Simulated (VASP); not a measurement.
Crystal: SnGeTe3.

```
CELL_PARAMETERS angstrom
4.15000 0.00000 0.00000
-2.07500 3.59401 0.00000
0.00000 0.00000 9.65000
ATOMIC_POSITIONS crystal
Sn 0.00000 0.00000 0.37000
Ge 0.33333 0.66667 0.00000
Te 0.33333 0.66667 0.54000
Te 0.66667 0.33333 0.17600
Te 0.00000 0.00000 0.82400
```

The cell was built by a generator and needn't be a form met in nature.

```yaml
Program: VASP 6.6.1
Task: relaxation of cell and atoms
Functional: PBE
Potentials_or_basis: VASP PAW PBE potentials, release 64 (Sn_d, Ge_d, Te)
Cutoff: 520 eV
k_mesh: 4 × 4 × 2
Occupations: gaussian, width 0.15 eV
Spin: no spin polarisation
```

At the start: pressure 2.8 GPa; volume 28.79 Å³/atom.

Problem. Where does the relaxation end?

Solution. Over 19 steps the energy falls by 44.6 meV/atom and the volume is 30.59 Å³/atom (+6.3 %); space group P3m1 (No. 156, to 0.05 Å).

Step by step:
```tsv
step	energy change (eV)	largest force (eV/Å)	pressure (GPa)	volume (Å³)
1	0.0000	1.1319	2.83	143.93
2	-0.1507	0.7374	-0.68	154.78
3	-0.1503	0.7042	-1.87	156.05
4	-0.1509	0.7537	-0.54	155.08
5	-0.1508	0.7191	-1.36	155.56
6	-0.1509	0.7425	-0.88	155.32
7	-0.2055	0.3474	-0.61	153.88
8	-0.2188	0.1251	-0.17	152.83
9	-0.2188	0.1286	-0.10	152.76
10	-0.2198	0.0844	0.51	152.26
11	-0.2197	0.1127	0.12	152.37
12	-0.2198	0.0981	0.09	152.29
13	-0.2198	0.1003	0.26	152.27
14	-0.2214	0.0931	-0.42	153.05
15	-0.2212	0.1114	0.21	152.94
16	-0.2213	0.0972	0.19	153.00
17	-0.2213	0.0878	0.01	153.03
18	-0.2219	0.0822	0.07	153.00
19	-0.2231	0.0726	0.19	152.94
```

Final structure:
```
Sn Ge Te
1.0
     4.26397    0.00000    0.00000
    -2.13199    3.69271    0.00000
     0.00000    0.00000    9.71311
Sn Ge Te
1 1 3
Direct
  0.00000 0.00000 0.36931
  0.33333 0.66667 0.98435
  0.33333 0.66667 0.54369
  0.66667 0.33333 0.17731
  0.00000 0.00000 0.83534
```

Caveat: the k mesh is coarse (spacing up to 0.44 Å⁻¹), so the values aren't converged; the relaxation stopped at a loose force limit of 0.08 eV/Å, so its end isn't a converged minimum.

Time and hardware: the PBE cell relaxation behind this (5 atoms in its input) took 2 min on one MPI rank of Intel Xeon Platinum 8488C (Sapphire Rapids). The command was `mpirun -np 1 vasp_std > vasp.out`. The host was shared with other jobs.
